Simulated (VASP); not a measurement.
Method: PBE GGA, VASP's PBE PAW potentials (set 64) (plane waves; VASP).

A VASP calculation is set up with these files.

**INCAR**
```
IDIPOL  =  3
DIPOL  =  0.5 0.5 0.5
PREC  =  Normal
SYSTEM  =  NiSi2(110) slab
SIGMA  =  0.1   ! width (eV)
LDIPOL  =  T
GGA  =  PE   ! PBE
ENCUT  =  400   ! plane-wave cut-off (eV)
LORBIT  =  11   ! lm-projected
ISMEAR  =  1   ! Methfessel-Paxton
LWAVE  =  F
LCHARG  =  F
EDIFF  =  1E-6
ALGO  =  Normal
NELMIN  =  4
LMAXMIX  =  4
LASPH  =  T
LVHAR  =  T
LREAL  =  Auto   ! projection in real space or not
NELM  =  100   ! most electronic steps
```

### POSCAR
```
NiSi2(110) slab
1
    3.8557693988     0.0000000000     0.0000000000
    0.0000000000     5.4528809299     0.0000000000
    0.0000000000     0.0000000000    30.5419701081
Si Ni
16 8
Direct
  0.5000000000   0.2649724058   0.2790476392
  0.0000000000   0.2505288469   0.3400279772
  0.0000000000   0.7494711531   0.3400279772
  0.5000000000   0.7350275942   0.2790476392
  0.5000000000   0.2487051346   0.4062406442
  0.0000000000   0.2497189524   0.4674852839
  0.0000000000   0.7502810476   0.4674852839
  0.5000000000   0.7512948654   0.4062406442
  0.5000000000   0.2502810476   0.5325147161
  0.0000000000   0.2512948654   0.5937593558
  0.0000000000   0.7487051346   0.5937593558
  0.5000000000   0.7497189524   0.5325147161
  0.5000000000   0.2494711531   0.6599720228
  0.0000000000   0.2350275942   0.7209523608
  0.0000000000   0.7649724058   0.7209523608
  0.5000000000   0.7505288469   0.6599720228
  0.0000000000   0.0000000000   0.2804369758
  0.5000000000   0.5000000000   0.3461604844
  0.0000000000   0.0000000000   0.4038482644
  0.5000000000   0.5000000000   0.4699064729
  0.0000000000   0.0000000000   0.5300935271
  0.5000000000   0.5000000000   0.5961517356
  0.0000000000   0.0000000000   0.6538395156
  0.5000000000   0.5000000000   0.7195630242
```

File KPOINTS:
```
K-points
0
G
 7 5 1
0 0 0
```

POTCAR, in this order: Si Ni (PBE.64 set). Program: vasp_std. Read from the step before: WAVECAR.

Question: What will the output report for the number of irreducible k-points (NKPTS), largest plane-wave count, number of space-group operations, FFT grid (NGX, NGY, NGZ)?

Answer: 
```json
{
  "number of irreducible k-points (NKPTS)": "12",
  "largest_plane_wave_count": "11714",
  "number_of_space_group_operations": "8",
  "FFT grid (NGX, NGY, NGZ)": "20 × 28 × 150"
}
```

The cell is a thin slab with vacuum, built from NiSi2 (fluorite): (110) face. The run is not spin-polarised, so no magnetic state was tried.
